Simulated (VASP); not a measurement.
HfTaN3:

```
Hf Ta N
1.0
     5.41796    0.00000    0.00000
     0.00000    5.41796    0.00000
     0.00000    0.00000    3.70923
Hf Ta N
2 2 6
Direct
  0.00000 0.00000 0.50000
  0.50000 0.50000 0.50000
  0.00000 0.50000 0.00000
  0.50000 0.00000 0.00000
  0.76817 0.26817 0.00000
  0.73183 0.76817 0.00000
  0.26817 0.23183 0.00000
  0.23183 0.73183 0.00000
  0.00000 0.50000 0.50000
  0.50000 0.00000 0.50000
```

The cell was built by a generator and needn't be a form met in nature.

| Quantity | Value |
| --- | --- |
| Program | VASP 6.6.1 |
| Task | relaxation of cell and atoms |
| Functional | PBE |
| Potentials or basis | VASP PAW PBE potentials, release 64 (Hf_pv, Ta_pv, N) |
| Cutoff | 520 eV |
| k mesh | 3 × 3 × 4 |
| Occupations | gaussian, width 0.15 eV |
| Spin | no spin polarisation |

At the start: pressure 57.6 GPa; volume 10.89 Å³/atom.

Question: How do energy, volume and symmetry change on relaxing?

Answer: Over 9 steps the energy falls by 499.5 meV/atom and the volume is 12.68 Å³/atom (+16.4 %); space group Pm-3m (No. 221, to 0.05 Å).

Step by step:
```tsv
step	energy change (eV)	largest force (eV/Å)	pressure (GPa)	volume (Å³)
1	0.0000	9.2665	57.56	108.88
2	8.0455	5.1320	-29.59	182.84
3	-4.7230	1.7071	-4.64	129.87
4	-4.8583	1.2356	-0.49	127.33
5	-4.8919	0.8296	3.00	125.37
6	-4.9412	0.2338	-5.11	129.59
7	-4.9840	0.1784	-1.99	127.84
8	-4.9894	0.1612	1.40	126.00
9	-4.9952	0.0076	-0.04	126.77
```

Final structure:
```
Hf Ta N
1.0
     5.64299    0.00000    0.00000
     0.00000    5.64299    0.00000
     0.00000    0.00000    3.98104
Hf Ta N
2 2 6
Direct
  0.00000 0.00000 0.50000
  0.50000 0.50000 0.50000
  0.00000 0.50000 0.00000
  0.50000 0.00000 0.00000
  0.75005 0.25005 0.00000
  0.74995 0.75005 0.00000
  0.25005 0.24995 0.00000
  0.24995 0.74995 0.00000
  0.00000 0.50000 0.50000
  0.50000 0.00000 0.50000
```

Caveat: the k mesh is coarse (spacing up to 0.42 Å⁻¹), so the values aren't converged; the volume moved by over 15 % at a fixed basis, so the end points are rough.

The PBE cell relaxation behind this (10 atoms in its input) needed 82 s (wall time) on 2 MPI ranks of Intel Xeon 6975P-C (Granite Rapids). The command was `mpirun -np 2 vasp_std > vasp.out`. The host was shared with other jobs, which can slow a run.
